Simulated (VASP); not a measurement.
Here is the system:

```
RbBr
1.0
    4.96676     0.00000     0.00000
    0.00000     7.02406     0.00000
    0.00000     0.00000    30.19215
Rb Br
6 6
Direct
  0.00000   0.00000   0.29787
  0.50000   0.50000   0.37364
  0.00000   0.00000   0.45918
  0.50000   0.50000   0.54082
  0.00000   0.00000   0.62636
  0.50000   0.50000   0.70213
  0.50000   0.00000   0.37442
  0.00000   0.50000   0.29577
  0.50000   0.00000   0.54054
  0.00000   0.50000   0.45946
  0.50000   0.00000   0.70423
  0.00000   0.50000   0.62558
```

All values below come from PBE GGA, VASP's PBE PAW potentials (set 64) (plane waves; VASP 6.6.1). Numerical set-up: PREC = Normal, 400 eV cut-off, 4×3×1 Γ-centred mesh, Gaussian smearing of 0.050 eV, potentials Rb_sv Br.

Problem. Predict the energy per atom (σ→0), band gap (on the k-mesh) with the smallest direct gap where there is one.

Solution. 
The band gap (on the k-mesh) comes out as 3.69 eV, the smallest direct gap (on the k-mesh) is 3.69 eV and the energy per atom (σ→0) is -2.988 eV/atom.

The cell is a thin slab with vacuum, built from RbBr (rock salt): (110) face.
